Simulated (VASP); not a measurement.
VASP runs on BN (zinc blende) share one base input (PBEsol GGA, plane waves, VASP's PBE PAW potentials (set 64)) and change the settings named in each case.

POSCAR:
```
BN
1
    0.0000000000     1.8075000000     1.8075000000
    1.8075000000     0.0000000000     1.8075000000
    1.8075000000     1.8075000000     0.0000000000
B N
1 1
Direct
  0.0000000000   0.0000000000   0.0000000000
  0.2500000000   0.2500000000   0.2500000000
```

File KPOINTS:
```
Automatic mesh
0
Gamma
10 10 10
0 0 0
```

### INCAR
```
SYSTEM = BN
PREC = Accurate
ENCUT = 700
EDIFF = 1E-7
NELM = 100
ALGO = Normal
LREAL = .FALSE.
LASPH = .TRUE.
ISMEAR = 0
SIGMA = 0.05
GGA = PS
LWAVE = .FALSE.
LCHARG = .FALSE.
ISIF = 2
```

POTCAR, in this order: B N (PBE.64 set). Program: vasp_std.

```csv
change,electronic steps
base run,12
"LOPTICS = .TRUE., NBANDS = 5, NEDOS = 601",13
"LOPTICS = .TRUE., NBANDS = 6, NEDOS = 601",13
"LOPTICS = .TRUE., NBANDS = 8, NEDOS = 601",12
"LOPTICS = .TRUE., NBANDS = 12, NEDOS = 601",13
"LOPTICS = .TRUE., NBANDS = 20, NEDOS = 601",13
"LOPTICS = .TRUE., NBANDS = 36, NEDOS = 601",12
"LOPTICS = .TRUE., NBANDS = 68, NEDOS = 601",12
"LOPTICS = .TRUE., NBANDS = 132, NEDOS = 601",12
```

The compound is BN in the zinc blende structure. The cell was not relaxed at this level.
